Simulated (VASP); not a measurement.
Calculation: PBE GGA, VASP's PBE PAW potentials (set 64) (plane waves; VASP 6.6.1).

VASP input:

File KPOINTS:
```
Automatic
0
Gamma
8 8 5
```

INCAR:
```
# general
SYSTEM  = PtTe2
PREC    = Accurate
ENCUT   = 400   # plane-wave cut-off (eV)
LREAL   = .FALSE.
LASPH   = .TRUE.

# electronic loop
EDIFF   = 1E-6   # SCF stop (eV)
NELM    = 100
ALGO    = Normal
LMAXMIX = 6

# smearing
ISMEAR  = 1   # Methfessel-Paxton
SIGMA   = 0.1   # width (eV)

# functional
GGA     = PE

# ions
ISIF    = 2

# output
LWAVE   = .FALSE.
LCHARG  = .FALSE.
```

### POSCAR
```
PtTe2
1
    2.0553000000    -3.5598840000     0.0000000000
    2.0553000000     3.5598840000     0.0000000000
    0.0000000000     0.0000000000     5.3244000000
Te Pt
2 1
Direct
  0.3333330000   0.6666670000   0.2540000000
  0.6666670000   0.3333330000   0.7460000000
  0.0000000000   0.0000000000   0.0000000000
```

POTCAR, in this order: Te Pt (PBE.64 set). Program: vasp_std.

What VASP printed:

File OSZICAR:
```
       N       E                     dE             d eps       ncg     rms          rms(c)
DAV:   1     0.919300465143E+02    0.91930E+02   -0.79991E+03  1216   0.994E+02
DAV:   2    -0.102957272399E+02   -0.10223E+03   -0.99734E+02  1557   0.193E+02
DAV:   3    -0.138984213477E+02   -0.36027E+01   -0.35805E+01  1480   0.397E+01
DAV:   4    -0.139511212991E+02   -0.52700E-01   -0.52688E-01  1680   0.493E+00
DAV:   5    -0.139516190531E+02   -0.49775E-03   -0.49776E-03  1543   0.370E-01    0.121E+01
DAV:   6    -0.137131202922E+02    0.23850E+00   -0.26886E+00  1214   0.147E+01    0.838E+00
DAV:   7    -0.135886062087E+02    0.12451E+00   -0.62202E-01  1214   0.795E+00    0.374E+00
DAV:   8    -0.135682025441E+02    0.20404E-01   -0.71810E-02  1312   0.211E+00    0.940E-01
DAV:   9    -0.135657309899E+02    0.24716E-02   -0.10525E-02  1326   0.968E-01    0.475E-01
DAV:  10    -0.135658845209E+02   -0.15353E-03   -0.13406E-03  1368   0.265E-01    0.867E-02
DAV:  11    -0.135658396228E+02    0.44898E-04   -0.27604E-04  1445   0.151E-01    0.357E-02
DAV:  12    -0.135658395590E+02    0.63769E-07   -0.24066E-05  1333   0.403E-02    0.373E-02
DAV:  13    -0.135658398661E+02   -0.30713E-06   -0.29991E-06  1336   0.113E-02
   1 F= -.13565840E+02 E0= -.13565709E+02  d E =-.391736E-03
```

OUTCAR:
```
------------------------ aborting loop because EDIFF is reached ----------------------------------------
  FORCE on cell =-STRESS in cart. coord.  units (eV):
  Direction    XX          YY          ZZ          XY          YZ          ZX
  --------------------------------------------------------------------------------------
  Total       -0.4267527     -0.4267527      0.0484937      0.0000000      0.0000000      0.0000000
  in kB       -8.7755663     -8.7755662      0.9972033      0.0000000      0.0000000      0.0000000
  external PRESSURE =      -5.5179764 kB  Pullay stress =       0.0000000 kB
  volume of cell :       77.91
      direct lattice vectors                 reciprocal lattice vectors
     2.055300000 -3.559884000  0.000000000     0.243273488 -0.140454015  0.000000000
     2.055300000  3.559884000  0.000000000     0.243273488  0.140454015  0.000000000
     0.000000000  0.000000000  5.324400000     0.000000000  0.000000000  0.187814589
  FREE ENERGIE OF THE ION-ELECTRON SYSTEM (eV)
  ---------------------------------------------------
  free  energy   TOTEN  =       -13.5658398661 eV

  energy  without entropy=      -13.5654481303  energy(sigma->0) =      -13.56570929
```
(Selected blocks of OUTCAR.)

The compound is PtTe2 in the 1T layered structure. The cell was not relaxed at this level.
